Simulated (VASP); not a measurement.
All values below come from rev-vdW-DF2, VASP's PBE PAW potentials (set 64) (plane waves; VASP).

The input files of a VASP run:

**POSCAR**
```
V
1
   -1.4713127661     1.4713127661     1.4713127661
    1.4713127661    -1.4713127661     1.4713127661
    1.4713127661     1.4713127661    -1.4713127661
V
1
Direct
  0.0000000000   0.0000000000   0.0000000000
```

### KPOINTS
```
Automatic mesh
0
Gamma
17 17 17
0 0 0
```

### INCAR
```
# general
SYSTEM   = V
PREC     = Accurate
ENCUT    = 520
LREAL    = .FALSE.
LASPH    = .TRUE.

# electronic loop
EDIFF    = 1E-7
NELM     = 100
ALGO     = Normal
LMAXMIX  = 4

# smearing
ISMEAR   = 1
SIGMA    = 0.1

# functional
GGA      = MK
LUSE_VDW = .TRUE.
AGGAC    = 0.0
PARAM1   = 0.1234568
PARAM2   = 0.7114
ZAB_VDW  = -1.8867

# ions
ISIF     = 2

# output
LWAVE    = .FALSE.
LCHARG   = .FALSE.
```

POTCAR, in this order: V_sv (PBE.64 set). Program: vasp_std.

The resulting files:

File OSZICAR:
```
       N       E                     dE             d eps       ncg     rms          rms(c)
DAV:   1     0.878448050837E+02    0.87845E+02   -0.72991E+03  3308   0.144E+03
DAV:   2    -0.612877904990E+01   -0.93974E+02   -0.92023E+02  3396   0.369E+02
DAV:   3    -0.755168127181E+01   -0.14229E+01   -0.14030E+01  3430   0.536E+01
DAV:   4    -0.756102199216E+01   -0.93407E-02   -0.93449E-02  3340   0.441E+00
DAV:   5    -0.756111936287E+01   -0.97371E-04   -0.97371E-04  3430   0.462E-01    0.200E+01
DAV:   6    -0.632555662282E+01    0.12356E+01   -0.47654E+00  3316   0.333E+01    0.253E+00
DAV:   7    -0.630519268140E+01    0.20364E-01   -0.25927E-02  3330   0.222E+00    0.118E+00
DAV:   8    -0.629779086415E+01    0.74018E-02   -0.69834E-03  3316   0.148E+00    0.705E-02
DAV:   9    -0.629780891678E+01   -0.18053E-04   -0.13165E-04  3338   0.193E-01    0.332E-02
DAV:  10    -0.629781976157E+01   -0.10845E-04   -0.11364E-05  3312   0.398E-02    0.218E-03
DAV:  11    -0.629781999117E+01   -0.22960E-06   -0.16914E-07  3020   0.574E-03    0.774E-04
DAV:  12    -0.629782027809E+01   -0.28692E-06   -0.19497E-08  1660   0.220E-03    0.290E-04
DAV:  13    -0.629782029170E+01   -0.13609E-07   -0.11732E-09  1650   0.534E-04
   1 F= -.62978203E+01 E0= -.62975934E+01  d E =-.680697E-03
```

**OUTCAR**
```
------------------------ aborting loop because EDIFF is reached ----------------------------------------
  FORCE on cell =-STRESS in cart. coord.  units (eV):
  Direction    XX          YY          ZZ          XY          YZ          ZX
  --------------------------------------------------------------------------------------
  Total        0.5069140      0.5069140      0.5069140      0.0000000      0.0000000      0.0000000
  in kB       63.7484796     63.7484796     63.7484796      0.0000000      0.0000000      0.0000000
  external PRESSURE =      63.7484796 kB  Pullay stress =       0.0000000 kB
  volume of cell :       12.74
      direct lattice vectors                 reciprocal lattice vectors
    -1.471312766  1.471312766  1.471312766     0.000000000  0.339832571  0.339832571
     1.471312766 -1.471312766  1.471312766     0.339832571  0.000000000  0.339832571
     1.471312766  1.471312766 -1.471312766     0.339832571  0.339832571  0.000000000
 POSITION                                       TOTAL-FORCE (eV/Angst)
 -----------------------------------------------------------------------------------
      0.00000      0.00000      0.00000         0.000000     -0.000000      0.000000
 -----------------------------------------------------------------------------------
    total drift:                                0.000000      0.000000      0.000000
  FREE ENERGIE OF THE ION-ELECTRON SYSTEM (eV)
  ---------------------------------------------------
  free  energy   TOTEN  =        -6.2978202917 eV

  energy  without entropy=       -6.2971395946  energy(sigma->0) =       -6.29759339
```
(Selected blocks of OUTCAR.)

The compound is V in the bcc structure. This cell is one point of a volume scan, at 0.97 of the reference volume. The run is not spin-polarised, so no magnetic state was tried.
